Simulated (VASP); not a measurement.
Data:

```
CELL_PARAMETERS angstrom
      4.13805     0.00000     0.00000
      0.00000     4.09999     0.00000
      0.00000     0.00000     4.18039
ATOMIC_POSITIONS crystal
  Sc 0.00000 0.00000 0.00000
  Al 0.00000 0.50000 0.50000
  Al 0.50000 0.00000 0.50000
  Al 0.52063 0.50000 0.00000
```

These are PBE GGA, VASP's PBE PAW potentials (set 64) (plane waves; VASP) values and carry that method's errors. Settings: 400 eV cut-off, 7×7×7 Γ-centred mesh, first-order Methfessel-Paxton smearing of 0.10 eV, potentials Sc_sv Al.

**Question.** Predict the energy per atom (σ→0), pressure, largest force, band gap (on the k-mesh) with the smallest direct gap where there is one.

**Answer.** 
```json
{
  "band gap (on the k-mesh)": "none (metal, semimetal or under 0.01 eV)",
  "energy per atom (σ→0)": "-4.815 eV/atom",
  "pressure": "-1.98 GPa",
  "largest_force": "0.00985 Ha/bohr"
}
```

The absolute energy has meaning only against runs of the same code, potentials and settings.

The compound is Al3Sc in the L1_2 structure. The cell was not relaxed at this level, atoms are displaced from their ideal sites.
